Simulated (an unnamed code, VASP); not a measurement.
# P (blue phosphorene bilayer, AA'): VASP beside the unnamed code

One calculation is typed for both programs; each brings its own data sets. How far apart do they land? Of the first pair: The structure shown is the start of the unnamed-code relaxation below; VASP solves that cell, so the two are compared at the walk's first step.

Calculated with the unnamed code; plane waves, with VASP 6.6.1 beside it; PBE with D3(BJ).

## Step 1: Set-up

The cell holds 4 atoms: 4 P. Its edges and angles: a = 3.280 Å, b = 3.280 Å, c = 35.160 Å, α = 90.0°, β = 90.0°, γ = 120.0°. Vacuum lies along c. The height across the vacuum is the one that the program set for its solve, not the one typed.

## Step 2: unnamed code: relaxation, PBE with D3(BJ)

The unnamed code runs on its default PAW (the set named soft_2) files.

The two programs are compared at the cell with which this relaxation starts, whose forces are those of its first step.

File input.yaml:

```yaml
crystal:
  lattice:
    - [3.28, 0.0, 0.0]
    - [-1.64, 2.8405633244, 0.0]
    - [0.0, 0.0, 23.68]
  atoms:
    - { symbol: P, position: [0.6666666667, 0.3333333333, 0.3800675676] }
    - { symbol: P, position: [0.3333333333, 0.6666666667, 0.4324324324] }
    - { symbol: P, position: [0.3333333333, 0.6666666667, 0.5675675676] }
    - { symbol: P, position: [0.6666666667, 0.3333333333, 0.6199324324] }
  periodic: [true, true, false]
kpoints:
  mp_grid: { grid: [12, 12, 1] }
hamiltonian:
  xc: pbe
  dispersion: d3bj
scf:
  occupations: { method: fermi_dirac, width: 0.05 }
  convergence: { dr2_threshold: 1.0e-09 }
relax:
  f_tol: 0.004
  max_steps: 90
  cell: {}
output:
  write_potential: true
  write_density: true
  volumetric_format: npy
```

On the command line:

```bash
$ dft run input.yaml --threads 2 --pin off --max-ram 3072MiB --backend cpu --events-out ev --progress --plain --runs-dir out
```

Numbers of over 12 decimals in the logs are rounded to 6 here.

The program printed:

```text
Warning: crystal.periodic: the lattice vector that does not repeat stood 0.000° off the slab's normal, 23.680 Å along it as the deck builds it. The run solves the slab on a vector along the normal, 35.160 Å long, with every atom where it was (on the deck's vector they left 18.00 Å outside them, and the widest stretch free of ions among them is 3.20 Å). A fractional position that the run reports is one of the run's ce [...]
Warning: relax.cell: scf.convergence.dr2_threshold = 1e-9 eV is looser than the 1.62692628103e-10 eV advised for a relaxation that steers and ends on the stress (1e-10 eV for each atom of the cell: 4, times the square of relax.cell.stress_2d_tol = 0.05 N/m over 15.7 Å (the atoms' height at the walk's start and 5 Å past either face), 3.189e-2 GPa, over a crystal's default 0.05). What an SCF threshold leaves in a stress goes as its square root, and in the free energy as the threshold itself, and one threshold admits the most on a small cell: [figures from the program's tests cut] Set scf.convergence.dr2_threshold to 1.62692628103e-10 eV or tighter. [rest of the remark cut]
crystal.periodic: the lattice vector that does not repeat stood 0.000° off the slab's normal, 23.680 Å along it as the deck builds it. The run solves the slab on a vector along the normal, 35.160 Å long, with every atom where it was (on the deck's vector they left 18.00 Å outside them, and the widest stretch free of ions among them is 3.20 Å). A fractional position that the run reports is one of the run's cell, which [...]
Engine: dft, aarch64-unknown-linux-gnu
Pseudopotentials: kind: paw
Pseudopotential: P, paw, valence charge 5, recommended cutoff 420 eV (normal), P.paw
Functional definition: PBE
  parameter kappa = 0.804
  parameter beta = 0.066725
  exchange = pbe_x(kappa = kappa, mu = beta*pi^2/3)
  correlation = pbe_c(beta = beta)
Crystal: 4 atoms, lattice volume = 327.587 Å³
Basis set: ecut = 420 eV, 6537 PW (Γ), exchange–correlation on 48×48×480 points (8 copies of the dense FFT grid, shifted against one another)
Bands: 14, of which v1, the nominal top of the filled ones, is band 10 counted from 1 (9 counted from 0)
Symmetry: 12 space group operations
Space group: P-6m2 (ITA 187), of the structure as read, at distance tolerance 6.9e-5 Å
[...]
SCF iter   8: F=-3023.599959 eV  HF=-3023.599959 eV  |F-HF|=8.41e-11  |Δ(HF+E_count)|=   1.69e-9  Δρ=2.13e-7  dr2=1.18e-10  ethr=5.00e-12  ⟨swp⟩=10.2  Hψ=2528  notcnv=0
SCF 5 converged in 8 iterations: F = -3023.599959 eV  dr2 = 1.18e-10
relax step   5: F+E_penalty+E_count = -3023.59995940 eV  Δ(F+E_penalty+E_count) = -5.560e-3 eV  max|allowed force component| = 1.417e-2 eV/Å  Δτ_max = 0.0798 Å  P = -0.048 N/m  Ω = 321.863 Å³  energy of the carried Pulay correction = +1.842e-4 eV  fix = [c, alpha, beta]  reactions: c +0.000 N/m  (8 SCF iters, accepted)
[...]
relax step   6: F+E_penalty+E_count = -3023.60015875 eV  Δ(F+E_penalty+E_count) = -1.993e-4 eV  max|allowed force component| = 6.237e-3 eV/Å  Δτ_max = 0.0175 Å  P = +0.075 N/m  Ω = 321.344 Å³  energy of the carried Pulay correction = +2.011e-4 eV  fix = [c, alpha, beta]  reactions: c +0.000 N/m  (7 SCF iters, accepted)
[...]
relax step   7: F+E_penalty+E_count = -3023.60017558 eV  Δ(F+E_penalty+E_count) = -1.683e-5 eV  max|allowed force component| = 2.190e-3 eV/Å  Δτ_max = 0.0033 Å  P = -0.015 N/m  Ω = 321.703 Å³  energy of the carried Pulay correction = +1.894e-4 eV  fix = [c, alpha, beta]  reactions: c +0.000 N/m  (7 SCF iters, accepted)
[...]
relax step   8: F+E_penalty+E_count = -3023.60002446 eV  Δ(F+E_penalty+E_count) = +1.511e-4 eV  max|allowed force component| = 2.238e-3 eV/Å  Δτ_max = 0.0000 Å  P = -0.021 N/m  Ω = 321.703 Å³  fix = [c, alpha, beta]  reactions: c +0.000 N/m  stress off target by 2.06e-2 N/m on what of the cell is left free  SCF on the basis re-selected at this cell (its energy is not comparable with the rows above)  (4 SCF iters)
basis re-selected at this cell: Δ(F+E_penalty+E_count) = +1.511e-4 eV, ΔP = -0.006 N/m vs the last step (what re-selecting the basis moved, of the pressure what is left beyond the Pulay correction that the steps carried, after the strain that the cell walked since its last selection, with what the two solves' SCF thresholds leave and, on support functions, any second-order correction that the steps lacked; it is no m [...]
SCF converged after 4 iterations
Free energy (F): -3023.600024 eV
Harris-Foulkes:  -3023.600024 eV  (|F-HF|=6.32e-10)
Internal energy: -3023.600024 eV  (E = F + TS)
E sigma→0 (E₀):  -3023.600024 eV
Entropy (-TS):   -0.000000 eV (-0.000 meV/atom)
Fermi energy:    -5.093411 eV
--- Per-component energies (eV) ---
  E_band       = -228.138852
  E_kinetic    = 278.728845
  E_local      = -22837.538170  (includes V_loc(G=0)·N_el)
  E_nonlocal   = 136.111728
  E_hartree    = 11232.724449
  E_xc         = -244.265123
  E_vxc        = -240.708595  (∫ρ·V_xc dr)
  E_paw        = -2277.387644  (= ΣΔE_a)
  E_vpaw       = -30.179688  (= ΣTr[D̂ρ^β])
  E_aug_tail   = 0.000013  (compensation charges beyond the density's cutoff)
  E_ewald      = 10689.016883
  E_disp       = -0.991005  (pairwise vdW)
  E_smearing   = -0.000000  (= −TS)
  E_closure    = 0.000000  (closes the sum)
  Σ components = -3023.600024   (vs F -3023.600024, Δ=0.00e0)
--- Forces (eV/Å), atoms counted from 1 ---
  atom   1  P     -0.00000000     0.00000000    -0.00223806
  atom   2  P      0.00000000    -0.00000000     0.00179373
  atom   3  P      0.00000000    -0.00000000    -0.00179373
  atom   4  P     -0.00000000     0.00000000     0.00223806
  max |Σ_I F_I| component: 8.67e-19 eV/Å
--- 2D stress c σ (N/m, compression-positive) ---
       -0.020605      -0.000000       0.000000
        0.000000      -0.020605       0.000000
        0.000000       0.000000       0.000000
  P = ½ c Tr σ = -0.0206 N/m
--- Band table (eV; the first three rows and the last of 19) ---
  k-point 0: bands = [... 6 lower, -6.2057, -6.1955, -6.1955, -6.1745, -2.1871, -2.1871, -2.1784, -2.1576]
  k-point 1: bands = [... 6 lower, -7.0136, -6.4640, -6.4533, -6.1127, -2.5017, -2.4553, -1.8625, -1.8285]
  k-point 2: bands = [... 6 lower, -7.0183, -7.0069, -6.8240, -5.9699, -3.2117, -3.1277, -1.2227, -1.1697]
  k-point 18: bands = [... 6 lower, -8.1774, -7.9570, -7.8867, -7.6978, -4.2251, -3.9234, -1.0332, -0.9541]
  the weakly bound empty levels are not read free of the cell's end (no_gap_told)
--- Relaxed structure (7 steps of the walk, 6 accepted, 1 SCFs on fresh bases) ---
  F+E_penalty+E_count = -3023.60002446 eV   max|allowed force component| = 2.238e-3 eV/Å   (the final SCF, on the basis selected at the relaxed cell)
  cell:  # Å, volume = 321.7033 Å³
    - [3.250409, 0, 0.0]
    - [-1.625204, 2.814937, 0.0]
    - [0.0, 0.0, 35.159999996928]
  atoms:
    - { symbol: P, position: [0.666667, 0.333333, 0.245551] }
    - { symbol: P, position: [0.333333, 0.666667, 0.280994] }
    - { symbol: P, position: [0.333333, 0.666667, 0.392498] }
    - { symbol: P, position: [0.666667, 0.333333, 0.427941] }
```

Run time: 35 s. Hardware: 2 threads of Arm Neoverse V2, shared host.

## Step 3: VASP: single point, PBE with D3(BJ), start cell, pair 1

The same cell, functional, mesh and smearing now go to VASP, with its own data sets.

Lines of VASP's logs that name or quote its potential files are left out.

File INCAR:

```
SYSTEM = P
PREC = Accurate
ENCUT = 400
EDIFF = 1E-06
NELM = 120
ISMEAR = -1
SIGMA = 0.05
LREAL = .FALSE.
ALGO = Normal
GGA = PE
IVDW = 12
NBANDS = 16
LORBIT = 11
LWAVE = .FALSE.
LCHARG = .FALSE.
ISIF = 2
LDIPOL = .TRUE.
IDIPOL = 3
DIPOL = 0.5 0.5 0.337
LVHAR = .TRUE.
LASPH = .TRUE.
GGA_COMPAT = .FALSE.
EFERMI = MIDGAP
NELMDL = -8
```

File POSCAR:

```
P
1.0
    3.2800000000      0.0000000000      0.0000000000
   -1.6400000000      2.8405630000      0.0000000000
    0.0000000000      0.0000000000     35.1600000000
P
4
Direct
    0.6666666080      0.3333332160      0.2559726962
    0.3333333920      0.6666667840      0.2912400455
    0.3333333920      0.6666667840      0.3822525597
    0.6666666080      0.3333332160      0.4175199090
```

File KPOINTS:

```
Automatic mesh
0
Gamma
12 12 1
0 0 0
```

Potentials, in the order of the species: P (PBE family, release 64).

On the command line:

```bash
$ mpirun -np 1 vasp_std
```

The program printed:

```text
[banner, memory and clock lines left out]
running    1 mpi-ranks, on    1 nodes
 distrk:  each k-point on    1 cores,    1 groups
 distr:  one band on    1 cores,    1 groups

 POSCAR found type information on POSCAR P
 POSCAR found :  1 types and       4 ions
 LDA part: xc-table for (Slater+PW92), standard interpolation
 POSCAR, INCAR and KPOINTS ok, starting setup
 FFT: planning ... GRIDC
 FFT: planning ... GRID_SOFT
 FFT: planning ... GRID
 WAVECAR not read
 entering main loop
       N       E                     dE             d eps       ncg     rms          rms(c)
DAV:   1     0.124088784021E+03    0.12409E+03   -0.55539E+03   608   0.707E+02
DAV:   2    -0.770667742133E+01   -0.13180E+03   -0.12337E+03   920   0.146E+02
DAV:   3    -0.211258413984E+02   -0.13419E+02   -0.13365E+02   808   0.575E+01
DAV:   4    -0.213998281375E+02   -0.27399E+00   -0.27294E+00   888   0.104E+01
DAV:   5    -0.214091034040E+02   -0.92753E-02   -0.92704E-02   896   0.175E+00
DAV:   6    -0.214093770004E+02   -0.27360E-03   -0.27358E-03   944   0.287E-01
DAV:   7    -0.214093838263E+02   -0.68259E-05   -0.68255E-05   880   0.390E-02
DAV:   8    -0.214093840654E+02   -0.23913E-06   -0.23924E-06   760   0.596E-03    0.997E+00
DAV:   9    -0.212678325983E+02    0.14155E+00   -0.84587E-02   776   0.152E+00    0.590E+00
DAV:  10    -0.212093491577E+02    0.58483E-01   -0.16183E-01   808   0.213E+00    0.313E-01
DAV:  11    -0.212103587249E+02   -0.10096E-02   -0.13096E-02   776   0.690E-01    0.148E-01
DAV:  12    -0.212104787152E+02   -0.11999E-03   -0.51318E-04   992   0.137E-01    0.105E-01
DAV:  13    -0.212105768934E+02   -0.98178E-04   -0.22366E-04   752   0.805E-02    0.572E-02
DAV:  14    -0.212106163986E+02   -0.39505E-04   -0.46923E-05   816   0.437E-02    0.170E-02
DAV:  15    -0.212106284934E+02   -0.12095E-04   -0.14659E-06   728   0.718E-03    0.714E-03
DAV:  16    -0.212106686944E+02   -0.40201E-04   -0.15594E-05   736   0.189E-02    0.542E-03
DAV:  17    -0.212106788083E+02   -0.10114E-04   -0.57340E-07   704   0.400E-03    0.289E-03
DAV:  18    -0.212107061665E+02   -0.27358E-04   -0.44028E-06   656   0.580E-03    0.390E-03
DAV:  19    -0.212107105137E+02   -0.43472E-05   -0.21079E-07   672   0.165E-03    0.140E-03
DAV:  20    -0.212107165067E+02   -0.59930E-05   -0.18377E-07   568   0.144E-03    0.120E-03
DAV:  21    -0.212107195507E+02   -0.30440E-05   -0.70073E-08   576   0.986E-04    0.256E-04
DAV:  22    -0.212107227494E+02   -0.31987E-05   -0.65903E-08   560   0.772E-04    0.209E-04
DAV:  23    -0.212107230867E+02   -0.33725E-06   -0.39148E-09   456   0.259E-04
   1 F= -.22274395E+02 E0= -.22274360E+02  d E =-.702485E-04
```

Hardware: 1 MPI rank of Intel Xeon 6975P-C (Granite Rapids), shared host.

[end of part 1 of 2]

[Lines on the potential files, build, host, timing and source positions are cut from VASP's logs without a mark.]

[Logs are printed without paths, hosts, clocks, repeated set-up lines and the standing remarks that a program may print on its own settings, such as how far it seeks lower states.]

[Hosts, paths, dates, database ids (printed as entryN), source tags and the programs' standing remarks are cut or masked in the printed files.]

[VASP runs that did not converge can be left out without a line of their own.]
